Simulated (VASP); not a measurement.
Computed with PBE GGA, VASP's PBE PAW potentials (set 64) (plane waves; VASP).

A VASP calculation is set up with these files.

POSCAR:
```
In
1
   -1.6016740000     1.6498110000     2.5023430000
    1.6016740000    -1.6498110000     2.5023430000
    1.6016740000     1.6498110000    -2.5023430000
In
1
Direct
  0.0000000000   0.0000000000   0.0000000000
```

### KPOINTS
```
Automatic mesh
0
Gamma
14 14 14
0 0 0
```

**INCAR**
```
! general
SYSTEM   =  In
PREC     =  Normal
ENCUT    =  400
LREAL    =  .FALSE.
LASPH    =  .TRUE.

! electronic loop
EDIFF    =  1E-6
NELM     =  100
ALGO     =  Normal
LMAXMIX  =  4

! smearing
ISMEAR   =  1
SIGMA    =  0.1

! functional
GGA      =  PE

! ions
ISIF     =  2

! output
LWAVE    =  .FALSE.
LCHARG   =  .FALSE.
```

POTCAR, in this order: In_d (PBE.64 set). Program: vasp_std.

Unless said otherwise, spin-orbit coupling is left out, though it shifts the bands of the heavy elements here.

Task: Estimate the energy per atom (σ→0), pressure, band gap (on the k-mesh).

Result: 
```json
{
 "energy per atom (σ→0)": "-2.556 eV/atom",
 "band gap (on the k-mesh)": "none (metal, semimetal or under 0.01 eV)",
 "pressure": "14.0 kbar"
}
```

OSZICAR:
```
...
DAV:   4    -0.258062315896E+01   -0.51847E-01   -0.51832E-01 10868   0.889E+00
DAV:   5    -0.258289445173E+01   -0.22713E-02   -0.22712E-02 10520   0.151E+00    0.225E+00
DAV:   6    -0.256054095486E+01    0.22353E-01   -0.43478E-02  9780   0.461E+00    0.112E+00
DAV:   7    -0.255620057481E+01    0.43404E-02   -0.13916E-02 10064   0.242E+00    0.253E-01
DAV:   8    -0.255593426511E+01    0.26631E-03   -0.78492E-04 10232   0.559E-01    0.311E-02
DAV:   9    -0.255594022916E+01   -0.59641E-05   -0.14205E-05 11540   0.546E-02    0.136E-02
DAV:  10    -0.255594088262E+01   -0.65346E-06   -0.10770E-06  6186   0.139E-02
   1 F= -.25559409E+01 E0= -.25559163E+01  d E =-.736218E-04
```

The crystal is In in a strained bct structure: the two short axes differ by about 3%, which makes the cell body-centred orthorhombic (Immm). The cell was not relaxed at this level. The run is one of a series of settings (PREC = Normal against the base run), some of them coarse on purpose.
